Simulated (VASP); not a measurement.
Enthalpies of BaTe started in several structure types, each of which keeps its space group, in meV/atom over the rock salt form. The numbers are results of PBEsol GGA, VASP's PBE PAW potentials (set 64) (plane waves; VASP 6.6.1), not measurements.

| P (GPa) | rock salt | zinc blende | CsCl type |
|---|---|---|---|
| 0 | 0 | 332 | 130 |
| 5 | 0 | 738 | -31 |
| 10 | 0 | 1052 | -167 |
| 20 | 0 | 1549 | -409 |
| 30 | 0 | 1951 | -619 |
| 45 | 0 | 2458 | -893 |

Problem. Which of these forms is stable at each pressure?

Solution. The rock salt form is lowest at zero pressure; CsCl type takes over from rock salt near 4 GPa (by linear interpolation, static lattice, among these forms alone).

Structures that changed their space group on the way, and pressures that one of them lacks, are left out.
